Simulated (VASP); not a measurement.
OSZICAR of a VASP run on CdF₂ (fluorite):

**OSZICAR**
```
       N       E                     dE             d eps       ncg     rms          rms(c)
DAV:   1     0.202249847467E+03    0.20225E+03   -0.16114E+04  3488   0.157E+03
DAV:   2    -0.396970543980E+01   -0.20622E+03   -0.20044E+03  3845   0.386E+02
DAV:   3    -0.124425830568E+02   -0.84729E+01   -0.84559E+01  3698   0.881E+01
DAV:   4    -0.124831204796E+02   -0.40537E-01   -0.40532E-01  3956   0.608E+00
DAV:   5    -0.124832660234E+02   -0.14554E-03   -0.14554E-03  3780   0.320E-01    0.109E+01
DAV:   6    -0.107805179378E+02    0.17027E+01   -0.51088E+00  4460   0.430E+01    0.799E+00
DAV:   7    -0.108202908904E+02   -0.39773E-01   -0.82632E-01  3418   0.973E+00    0.463E+00
DAV:   8    -0.108149483113E+02    0.53426E-02   -0.13857E-01  3769   0.398E+00    0.685E-01
DAV:   9    -0.108070392995E+02    0.79090E-02   -0.37108E-02  4397   0.259E+00    0.848E-02
DAV:  10    -0.108076105011E+02   -0.57120E-03   -0.27939E-03  3482   0.655E-01    0.111E-01
DAV:  11    -0.108076874752E+02   -0.76974E-04   -0.10579E-04  3820   0.128E-01    0.343E-02
DAV:  12    -0.108077110460E+02   -0.23571E-04   -0.36469E-05  3488   0.603E-02    0.178E-02
DAV:  13    -0.108077127217E+02   -0.16757E-05   -0.59660E-06  3779   0.219E-02    0.339E-03
DAV:  14    -0.108077126109E+02    0.11085E-06   -0.52829E-07  2587   0.104E-02
   1 F= -.10807713E+02 E0= -.10807713E+02  d E =-.831143E-11
```

Question: Which electronic solver shows in the log?

Answer: It is blocked Davidson (ALGO = Normal, or the opening steps of other solvers). The INCAR had ALGO = Normal.

Question: Can the final energy be trusted as converged?

Answer: The calculation finished and met its thresholds. It stopped with EDIFF = 1E-6, NELM = 100 (PBE GGA, plane waves, VASP's PBE PAW potentials (set 64)).

The compound is CdF2 in the fluorite structure. The cell was not relaxed at this level, atoms are displaced from their ideal sites.
